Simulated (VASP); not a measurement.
Input:

```xyz
2
Lattice="0.0000 2.5377 2.5377 2.5377 0.0000 2.5377 2.5377 2.5377 0.0000" Properties=species:S:1:pos:R:3 pbc="T T T"
Eu     0.0000     0.0000     0.0000
O      2.5377     2.5377     2.5377
```

Method: PBE GGA, VASP's PBE PAW potentials (set 64) (plane waves; VASP). Run with 520 eV cut-off, 9×9×9 Γ-centred mesh, Gaussian smearing of 0.050 eV, potentials Eu_2 O.

The 4f electrons are frozen in the core of the lanthanide potential, so 4f levels, which can set the real gap, and their magnetism are missing.

**Question.** Give the stress tensor in GPa (positive for a compressed cell).

**Answer.** 
```
-5.67   0.00   0.00
 0.00  -5.67   0.00
 0.00   0.00  -5.67
```
The pressure is its mean diagonal, -5.67 GPa.

The compound is EuO in the rock salt structure. This cell is one point of a volume scan, at 1.06 of the reference volume.
